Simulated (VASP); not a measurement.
# In2Bi (Fm-3m) in VASP: a series of runs

In2Bi is run at these levels: PBE; tasks: single point.

Everything below comes from runs of VASP 6.6.1. Logs are shortened: lines on timing, memory, paths and dates and some standing lists are left out, and cuts for length are marked.

## Step 1: The cell of the first run

It takes space group Fm-3m (No. 225, cubic). The conventional cell has a = 7.342 Å, b = 7.342 Å, c = 7.342 Å, α = 90.00°, β = 90.00°, γ = 90.00°. In (site symmetry -43m) has 4 Bi at 3.18 Å and 6 In at 3.67 Å within 4.2 Å. Bi (site symmetry m-3m) has 8 In at 3.18 Å within 4.2 Å.

The cell was generated, and may not be a known phase.

## Step 2: Single point, PBE

File INCAR:

```
PREC = Accurate
ENCUT = 500
EDIFF = 1E-6
ISMEAR = 0
SIGMA = 0.1
LREAL = F
LASPH = T
NELM = 120
ALGO = Normal
ISIF = 2
LWAVE = F
LCHARG = F
GGA = PE
NBANDS = 28
GGA_COMPAT = F
```

File KPOINTS:

```
regular mesh
0
Gamma
  4 4 4
```

File POSCAR:

```
In2Bi
1.0
    0.0000000000      3.6708535900      3.6708535900
    3.6708535900      0.0000000000      3.6708535900
    3.6708535900      3.6708535900      0.0000000000
In Bi
2 1
Direct
    0.2500000000      0.2500000000      0.2500000000
    0.7500000000      0.7500000000      0.7500000000
    0.0000000000      0.0000000000      0.0000000000
```

Potentials or basis: VASP PAW PBE potentials, release 64 (In_d, Bi_d).

Run with:

```
> cat potpaw_PBE.64/In_d/POTCAR potpaw_PBE.64/Bi_d/POTCAR > POTCAR
> mpirun -np 1 vasp_std > vasp.out
```

OUTCAR:

```text
PREC = Accurate
   ENCUT = 500
   EDIFF = 1E-6
   ISMEAR = 0
   LREAL = F
   LASPH = T
   NELM = 120
   ISIF = 2
   GGA = PE

 ion  position               nearest neighbor table
   1  0.250  0.250  0.250-   3 3.18   3 3.18   3 3.18   3 3.18   2 3.67   2 3.67   2 3.67   2 3.67
                             2 3.67   2 3.67
   2  0.750  0.750  0.750-   3 3.18   3 3.18   3 3.18   3 3.18   1 3.67   1 3.67   1 3.67   1 3.67
                             1 3.67   1 3.67
   3  0.000  0.000  0.000-   2 3.18   2 3.18   2 3.18   1 3.18   2 3.18   1 3.18   1 3.18   1 3.18

  LATTYP: Found a face centered cubic cell.
 ALAT       =     7.3417071800

  Lattice vectors:

 A1 = (   0.0000000000,   3.6708535900,   3.6708535900)
 A2 = (   3.6708535900,   0.0000000000,   3.6708535900)
 A3 = (   3.6708535900,   3.6708535900,   0.0000000000)

Analysis of symmetry for initial positions (statically):
=====================================================================
 Subroutine PRICEL returns:
 Original cell was already a primitive cell.

 Routine SETGRP: Setting up the symmetry group for a
 face centered cubic supercell.

 Subroutine GETGRP returns: Found 48 space group operations
 (whereof 48 operations were pure point group operations)
 out of a pool of 48 trial point group operations.

The static configuration has the point symmetry O_h .

Analysis of symmetry for dynamics (positions and initial velocities):
=====================================================================
 Subroutine PRICEL returns:
 Original cell was already a primitive cell.

 Routine SETGRP: Setting up the symmetry group for a
 face centered cubic supercell.

 Subroutine GETGRP returns: Found 48 space group operations
 (whereof 48 operations were pure point group operations)
 out of a pool of 48 trial point group operations.

The dynamic configuration has the point symmetry O_h .

 Subroutine INISYM returns: Found 48 space group operations
 (whereof 48 operations are pure point group operations),
 and found     1 'primitive' translations

----------------------------------------------------------------------------------------

                                     Primitive cell

  volume of cell :      98.9307

  direct lattice vectors                    reciprocal lattice vectors
     0.000000000  3.670853590  3.670853590    -0.136208102  0.136208102  0.136208102
     3.670853590  0.000000000  3.670853590     0.136208102 -0.136208102  0.136208102
     3.670853590  3.670853590  0.000000000     0.136208102  0.136208102 -0.136208102

  length of vectors
     5.191370932  5.191370932  5.191370932     0.235919353  0.235919353  0.235919353

  position of ions in fractional coordinates (direct lattice)
     0.250000000  0.250000000  0.250000000
     0.750000000  0.750000000  0.750000000
     0.000000000  0.000000000  0.000000000

  ion indices of the primitive-cell ions
   primitive index   ion index
                 1           1
                 2           2
                 3           3

----------------------------------------------------------------------------------------

 KPOINTS: regular mesh

Automatic generation of k-mesh.
 Grid dimensions read from file:
 generate k-points for:    4    4    4

 Generating k-lattice:

  Cartesian coordinates                     Fractional coordinates (reciprocal lattice)
    -0.034052025  0.034052025  0.034052025     0.250000000  0.000000000  0.000000000
     0.034052025 -0.034052025  0.034052025     0.000000000  0.250000000  0.000000000
     0.034052025  0.034052025 -0.034052025     0.000000000  0.000000000  0.250000000

  Length of vectors
     0.058979838  0.058979838  0.058979838

  Shift w.r.t. Gamma in fractional coordinates (k-lattice)
     0.000000000  0.000000000  0.000000000

 Subroutine IBZKPT returns following result:
 ===========================================

 Found      8 irreducible k-points:

 Following reciprocal coordinates:
            Coordinates               Weight
  0.000000  0.000000  0.000000      1.000000
  0.250000  0.000000  0.000000      8.000000
  0.500000  0.000000  0.000000      4.000000
  0.250000  0.250000  0.000000      6.000000
  0.500000  0.250000  0.000000     24.000000
 -0.250000  0.250000  0.000000     12.000000
  0.500000  0.500000  0.000000      3.000000
 -0.250000  0.500000  0.250000      6.000000
   k-points           NKPTS =      8   k-points in BZ     NKDIM =      8   number of bands    NBANDS=     28
   number of dos      NEDOS =    301   number of ions     NIONS =      3
   total plane-waves  NPLWV =  64000
   dimension x,y,z NGX =    40 NGY =   40 NGZ =   40
   dimension x,y,z NGXF=    80 NGYF=   80 NGZF=   80
   ions per type =               2   1
   NGX,Y,Z   is equivalent  to a cutoff of  12.81, 12.81, 12.81 a.u.
   NGXF,Y,Z  is equivalent  to a cutoff of  25.62, 25.62, 25.62 a.u.
 SYSTEM =  unknown system
   PREC   = accura    normal or accurate (medium, high low for compatibility)
   ISTART =      0    job   : 0-new  1-cont  2-samecut
   ICHARG =      2    charge: 1-file 2-atom 10-const
   ISPIN  =      1    spin polarized calculation?
   LNONCOLLINEAR =      F non collinear calculations
   LSORBIT =      F    spin-orbit coupling
   LASPH  =      T    aspherical Exc in radial PAW
   ENCUT  =  500.0 eV  36.75 Ry    6.06 a.u.   9.47  9.47  9.47*2*pi/ulx,y,z
   NELM   =    120;   NELMIN=  2; NELMDL= -5     # of ELM steps
   EDIFF  = 0.1E-05   stopping-criterion for ELM
   LREAL  =      F    real-space projection
   EDIFFG = 0.1E-04   stopping-criterion for IOM
   NSW    =      0    number of steps for IOM
   IBRION =     -1    ionic relax: 0-MD 1-quasi-New 2-CG
   NFREE  =      0    steps in history (QN), initial steepest desc. (CG)
   ISIF   =      2    stress and relaxation
   ISYM   =      2    0-nonsym 1-usesym 2-fastsym
   POTIM  = 0.5000    time-step for ionic-motion
   TEBEG  =    0.0;   TEEND  =   0.0 temperature during run
   PSTRESS=    0.0 pullay stress
   NELECT =      41.0000    total number of electrons
   NUPDOWN=      -1.0000    fix difference up-down
   EMIN   =  10.00;   EMAX   =-10.00  energy-range for DOS
   EFERMI =   0.00;   METHOD = LEGACY
   ISMEAR =     0;   SIGMA  =   0.10  broadening in eV -4-tet -1-fermi 0-gaus
   EFERMI_NEDOS =   21; number of points for ismear=-14 and -15
   IALGO  =     38    algorithm
   IMIX   =      4    mixing-type and parameters
     AMIX     =   0.40;   BMIX     =  1.00
     AMIX_MAG =   1.60;   BMIX_MAG =  1.00
  volume/ion in A,a.u.               =      32.98       222.54
  Fermi-wavevector in a.u.,A,eV,Ry     =   1.220560  2.306524 20.269499  1.489766
  Thomas-Fermi vector in A             =   2.355773
   LORBIT       =      0    0 simple, 1 ext, 2 COOP (PROOUT), +10 PAW based schemes
   GGA     = PE    functional components
   LHFCALC =     F    Hartree Fock is set to
   AEXX    =    0.0000 exact exchange contribution
   IVDW    =     0    specifies the selected vdW correction
   LEPSILON=     F    determine dielectric tensor
   LRPA    =     F    only Hartree local field effects (RPA)
 non-spin polarized calculation
 Gauss-broadening in eV      SIGMA  =   0.10
  energy-cutoff  :      500.00
  volume of cell :       98.93
 maximum number of plane-waves:      2565
 NGX is ok and might be reduce to    40
   NGX = 19   NGY = 19   NGZ = 19

 number of electron      41.0000013 magnetization

 Free energy of the ion-electron system (eV)
  ---------------------------------------------------
  ext. energy  EPLUGINS =         0.00000000
  ---------------------------------------------------
  free energy    TOTEN  =        -8.62642570 eV

  energy without entropy =       -8.61397274  energy(sigma->0) =       -8.62019922

 E-fermi :   6.1086     XC(G=0):  -9.2348

 val. band max:        6.0658674147   @ k =  -0.2500   0.5000   0.2500
 cond. band min:       6.2669718645   @ k =   0.0000   0.0000   0.0000
 fundamental gap:      0.2011044498
 Fermi energy:         6.1086022340

 k-point     1 :       0.0000    0.0000    0.0000
  band No.  band energies     occupation
      1     -16.7502      2.00000
      2     -16.7502      2.00000
      3     -16.7502      2.00000
      4     -16.7290      2.00000
      5     -16.7290      2.00000
      6      -8.7164      2.00000
[... 20 lines left out ...]
     27      10.0940      0.00000
     28      11.8664      0.00000

 k-point     2 :       0.2500    0.0000    0.0000
  band No.  band energies     occupation
      1     -16.7503      2.00000
      2     -16.7497      2.00000
      3     -16.7497      2.00000
      4     -16.7286      2.00000
      5     -16.7286      2.00000
      6      -8.6926      2.00000
[... 20 lines left out ...]
     27      10.3792      0.00000
     28      14.0171      0.00000

 k-point     3 :       0.5000    0.0000    0.0000
  band No.  band energies     occupation
      1     -16.7503      2.00000
      2     -16.7492      2.00000
      3     -16.7492      2.00000
      4     -16.7282      2.00000
      5     -16.7282      2.00000
      6      -8.6893      2.00000
[... 20 lines left out ...]
     27      10.9221      0.00000
     28      13.2579      0.00000

 k-point     4 :       0.2500    0.2500    0.0000
  band No.  band energies     occupation
      1     -16.7511      2.00000
      2     -16.7491      2.00000
      3     -16.7491      2.00000
      4     -16.7291      2.00000
      5     -16.7279      2.00000
      6      -8.7265      2.00000
[... 20 lines left out ...]
     27      11.3894      0.00000
     28      12.3957      0.00000

 k-point     5 :       0.5000    0.2500    0.0000
  band No.  band energies     occupation
      1     -16.7508      2.00000
      2     -16.7490      2.00000
      3     -16.7486      2.00000
      4     -16.7288      2.00000
      5     -16.7276      2.00000
      6      -8.7301      2.00000
[... 20 lines left out ...]
     27      11.6745      0.00000
     28      13.5758      0.00000

 k-point     6 :      -0.2500    0.2500    0.0000
  band No.  band energies     occupation
      1     -16.7499      2.00000
      2     -16.7496      2.00000
      3     -16.7492      2.00000
      4     -16.7283      2.00000
      5     -16.7283      2.00000
      6      -8.7095      2.00000
[... 20 lines left out ...]
     27      12.2970      0.00000
     28      13.0138      0.00000

 k-point     7 :       0.5000    0.5000    0.0000
  band No.  band energies     occupation
      1     -16.7520      2.00000
      2     -16.7480      2.00000
      3     -16.7480      2.00000
      4     -16.7293      2.00000
      5     -16.7268      2.00000
      6      -8.7611      2.00000
[... 20 lines left out ...]
     27      12.2523      0.00000
     28      12.4396      0.00000

 k-point     8 :      -0.2500    0.5000    0.2500
  band No.  band energies     occupation
      1     -16.7500      2.00000
      2     -16.7500      2.00000
      3     -16.7480      2.00000
      4     -16.7287      2.00000
      5     -16.7274      2.00000
      6      -8.7360      2.00000
[... 20 lines left out ...]
     27      11.7625      0.00000
     28      13.6833      0.00000

------------------------ aborting loop because EDIFF is reached ----------------------------------------

  FORCE on cell =-STRESS in cart. coord.  units (eV):
  Direction    XX          YY          ZZ          XY          YZ          ZX
  --------------------------------------------------------------------------------------
  -------------------------------------------------------------------------------------
  Total        2.2457680      2.2457680      2.2457680     -0.0000000     -0.0000000      0.0000000
  in kB       36.3700825     36.3700825     36.3700825     -0.0000000     -0.0000000      0.0000000
  external PRESSURE =      36.3700825 kB  Pullay stress =       0.0000000 kB

 VOLUME and BASIS-vectors are now :
 -----------------------------------------------------------------------------
  energy-cutoff  :      500.00
  volume of cell :       98.93
      direct lattice vectors                 reciprocal lattice vectors
     0.000000000  3.670853590  3.670853590    -0.136208102  0.136208102  0.136208102
     3.670853590  0.000000000  3.670853590     0.136208102 -0.136208102  0.136208102
     3.670853590  3.670853590  0.000000000     0.136208102  0.136208102 -0.136208102

 POSITION                                       TOTAL-FORCE (eV/Angst)
 -----------------------------------------------------------------------------------
      1.83543      1.83543      1.83543         0.000000     -0.000000     -0.000000
      5.50628      5.50628      5.50628         0.000000      0.000000      0.000000
      0.00000      0.00000      0.00000        -0.000000     -0.000000      0.000000
 -----------------------------------------------------------------------------------
    total drift:                               -0.000000     -0.000000      0.000000

  FREE ENERGIE OF THE ION-ELECTRON SYSTEM (eV)
  ---------------------------------------------------
  free  energy   TOTEN  =        -8.6264256966 eV

  energy  without entropy=       -8.6139727391  energy(sigma->0) =       -8.62019922
```

It took 26 s on 1 thread of Intel Xeon 8481C, shared host; peak memory 0.24 GiB.

What came out:

```yaml
Free_energy: -8.6264 eV
Pressure: 3.6 GPa
Band_gap_on_the_k_mesh: zero (an odd number of electrons rules out a gap without spin polarisation)
```

Caveat: the k points lie up to 0.37 Å⁻¹ apart, too coarse for converged energies and pressures of a metal; spin-orbit coupling is left out, which moves the levels of the heavy elements.

## Step 3: Single point, PBE

This run uses another cell than the first one, of 35.78 Å³/atom.

File INCAR:

```
ALGO     = Normal         # electronic algorithm
EDIFF    = 1E-6           # SCF threshold, eV
ENCUT    = 500            # plane-wave cutoff, eV
GGA      = PE             # functional
GGA_COMPAT= F            
ISIF     = 2              # what is computed and relaxed
ISMEAR   = 0              # smearing method
LASPH    = T              # aspherical terms in the spheres
LCHARG   = F              # write CHGCAR
LREAL    = F              # projectors in reciprocal space
LWAVE    = F              # write WAVECAR
NBANDS   = 28             # bands
NELM     = 120            # most SCF steps
PREC     = Accurate       # precision mode
SIGMA    = 0.1            # smearing width, eV
```

File KPOINTS:

```
k-points
0
Gamma
  12 12 12
```

File POSCAR:

```
In2Bi
1.0
    0.0000000000      3.7721921421      3.7721921421
    3.7721921421      0.0000000000      3.7721921421
    3.7721921421      3.7721921421      0.0000000000
In Bi
2 1
Direct
    0.2500000000      0.2500000000      0.2500000000
    0.7500000000      0.7500000000      0.7500000000
    0.0000000000      0.0000000000      0.0000000000
```

Potentials or basis: VASP PAW PBE potentials, release 64 (In_d, Bi_d).

Run with:

```
> cat potpaw_PBE.64/In_d/POTCAR potpaw_PBE.64/Bi_d/POTCAR > POTCAR
> mpirun -np 1 vasp_std > vasp.out
```

Wall time 3.1 min (1 thread of Intel Xeon (Emerald Rapids), shared host); peak memory 0.36 GiB.

Results (log left out):

* Free energy: -8.8058 eV
* Pressure: 0.0 GPa
* Band gap on the k mesh: zero (an odd number of electrons rules out a gap without spin polarisation)

Levels at points of the mesh, in eV from the Fermi level:
```
           k point  band 17  band 18  band 19  band 20  band 21  band 22  band 23  band 24  band 25  band 26
(0.00, 0.00, 0.00)    -4.20    -2.18    -0.97    -0.97    -0.97     0.42     0.42     0.42     4.09     4.09
(0.50, 0.00, 0.00)    -6.04    -3.96    -1.81    -1.81     0.90     1.11     1.11     3.79     4.20     4.75
(0.50, 0.50, 0.00)    -6.17    -3.80    -2.90    -2.90    -0.52     3.08     4.76     4.76     4.78     4.78
```

Caveat: spin-orbit coupling is left out, which moves the levels of the heavy elements.

The gap in the log of VASP goes by the Fermi energy; the results here count the filled bands.